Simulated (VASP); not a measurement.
OSZICAR of a VASP run on InAs (zinc blende):

File OSZICAR:
```
       N       E                     dE             d eps       ncg     rms          rms(c)
DAV:   1     0.113468719581E+03    0.11347E+03   -0.83376E+03  1230   0.145E+03
DAV:   2     0.526067499141E+00   -0.11294E+03   -0.10935E+03  1282   0.317E+02
DAV:   3    -0.780993003372E+01   -0.83360E+01   -0.82768E+01  1582   0.910E+01
DAV:   4    -0.803638752718E+01   -0.22646E+00   -0.22632E+00  1463   0.174E+01
DAV:   5    -0.804617011280E+01   -0.97826E-02   -0.97823E-02  1722   0.312E+00    0.405E+00
DAV:   6    -0.779144246774E+01    0.25473E+00   -0.49602E-01  1827   0.126E+01    0.223E+00
DAV:   7    -0.777290467618E+01    0.18538E-01   -0.12088E-01  1692   0.329E+00    0.678E-01
DAV:   8    -0.777337946363E+01   -0.47479E-03   -0.11158E-02  1447   0.148E+00    0.172E-01
DAV:   9    -0.777400444442E+01   -0.62498E-03   -0.13089E-03  1480   0.456E-01    0.113E-01
DAV:  10    -0.777407947352E+01   -0.75029E-04   -0.13026E-04  1822   0.121E-01    0.769E-02
DAV:  11    -0.777411620534E+01   -0.36732E-04   -0.83087E-05  1322   0.895E-02    0.339E-02
DAV:  12    -0.777411673065E+01   -0.52530E-06   -0.51430E-06  1522   0.313E-02    0.175E-02
DAV:  13    -0.777411687064E+01   -0.13999E-06   -0.85477E-07  1515   0.689E-03    0.118E-02
DAV:  14    -0.777411716694E+01   -0.29629E-06   -0.14191E-07  1257   0.455E-03    0.323E-03
DAV:  15    -0.777411730339E+01   -0.13646E-06   -0.43789E-08   736   0.234E-03    0.529E-04
DAV:  16    -0.777411732970E+01   -0.26309E-07   -0.89398E-09   666   0.122E-03
   1 F= -.77741173E+01 E0= -.77741930E+01  d E =0.227072E-03
```

Question: Which electronic solver shows in the log?

Answer: It is blocked Davidson (ALGO = Normal, or the opening steps of other solvers). The INCAR had ALGO = Normal.

Question: Can the final energy be trusted as converged?

Answer: The calculation finished and met its thresholds. It stopped with EDIFF = 1E-7, NELM = 100 (PW91 GGA, plane waves, VASP's PBE PAW potentials (set 64)).

The compound is InAs in the zinc blende structure. This cell is one point of a volume scan, at 1.03 of the reference volume.
